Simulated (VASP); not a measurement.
Method: PBE GGA, VASP's PBE PAW potentials (set 64) (plane waves; VASP 6.6.1).

A VASP calculation is set up with these files.

### INCAR
```
# general
SYSTEM   =  Cu3Au
PREC     =  Accurate
ENCUT    =  480
LREAL    =  .FALSE.
LASPH    =  .TRUE.

# electronic loop
EDIFF    =  1E-7
NELM     =  100
ALGO     =  Normal
LMAXMIX  =  6

# smearing
ISMEAR   =  1
SIGMA    =  0.1

# functional
GGA      =  PE

# ions
IBRION   =  2
NSW      =  30
ISIF     =  2
EDIFFG   =  -0.01

# output
LWAVE    =  .FALSE.
LCHARG   =  .FALSE.
```

### KPOINTS
```
Automatic mesh
0
Gamma
8 8 8
0 0 0
```

File POSCAR:
```
Cu3Au
1
    3.8341591361     0.0000000000     0.0000000000
    0.0000000000     3.8341591361     0.0000000000
    0.0000000000     0.0000000000     3.8341591361
Cu Au
3 1
Direct
  0.0000000000   0.5000000000   0.5000000000
  0.5000000000   0.0000000000   0.5000000000
  0.5000000000   0.5000000000   0.0000000000
  0.0000000000   0.0000000000   0.0000000000
```

POTCAR, in this order: Cu Au (PBE.64 set). Program: vasp_std.

The resulting files:

**OSZICAR**
```
       N       E                     dE             d eps       ncg     rms          rms(c)
DAV:   1     0.349218529536E+03    0.34922E+03   -0.19728E+04  1860   0.253E+03
DAV:   2     0.176540055770E+02   -0.33156E+03   -0.32195E+03  1826   0.429E+02
DAV:   3    -0.159878914374E+02   -0.33642E+02   -0.32006E+02  2400   0.174E+02
DAV:   4    -0.170844923241E+02   -0.10966E+01   -0.10912E+01  2498   0.347E+01
DAV:   5    -0.170966561916E+02   -0.12164E-01   -0.12156E-01  2582   0.315E+00    0.145E+01
DAV:   6    -0.158318331501E+02    0.12648E+01   -0.28208E+01  2138   0.118E+02    0.775E+00
DAV:   7    -0.145600798759E+02    0.12718E+01   -0.72359E+00  2230   0.880E+01    0.424E+00
DAV:   8    -0.145743101293E+02   -0.14230E-01   -0.51433E-01  2300   0.719E+00    0.304E+00
DAV:   9    -0.145931036979E+02   -0.18794E-01   -0.39575E-01  2802   0.150E+01    0.231E+00
DAV:  10    -0.145477619952E+02    0.45342E-01   -0.21608E-01  2952   0.129E+01    0.180E-01
DAV:  11    -0.145491576539E+02   -0.13957E-02   -0.20643E-02  2606   0.167E+00    0.248E-01
DAV:  12    -0.145489888263E+02    0.16883E-03   -0.36768E-04  2792   0.253E-01    0.108E-01
DAV:  13    -0.145489234194E+02    0.65407E-04   -0.25438E-04  2596   0.161E-01    0.278E-02
DAV:  14    -0.145489226734E+02    0.74608E-06   -0.21536E-05  2176   0.468E-02    0.162E-02
DAV:  15    -0.145489225529E+02    0.12050E-06   -0.12235E-06  2636   0.177E-02    0.595E-03
DAV:  16    -0.145489225146E+02    0.38285E-07   -0.14859E-07  1248   0.614E-03
   1 F= -.14548923E+02 E0= -.14548961E+02  d E =-.145489E+02
```

### OUTCAR
```
------------------------ aborting loop because EDIFF is reached ----------------------------------------
  FORCE on cell =-STRESS in cart. coord.  units (eV):
  Direction    XX          YY          ZZ          XY          YZ          ZX
  --------------------------------------------------------------------------------------
  Total       -1.7605437     -1.7605437     -1.7605437     -0.0000000     -0.0000000      0.0000000
  in kB      -50.0434215    -50.0434215    -50.0434215     -0.0000000     -0.0000000      0.0000000
  external PRESSURE =     -50.0434215 kB  Pullay stress =       0.0000000 kB
  volume of cell :       56.37
      direct lattice vectors                 reciprocal lattice vectors
     3.834159136  0.000000000  0.000000000     0.260813379  0.000000000  0.000000000
     0.000000000  3.834159136  0.000000000     0.000000000  0.260813379  0.000000000
     0.000000000  0.000000000  3.834159136     0.000000000  0.000000000  0.260813379
  FREE ENERGIE OF THE ION-ELECTRON SYSTEM (eV)
  ---------------------------------------------------
  free  energy   TOTEN  =       -14.5489225146 eV

  energy  without entropy=      -14.5490390260  energy(sigma->0) =      -14.54896135

 reached required accuracy - stopping structural energy minimisation
```
(Selected blocks of OUTCAR.)

The compound is Cu3Au in the L1_2 structure. This cell was strained or had an atom moved on purpose.
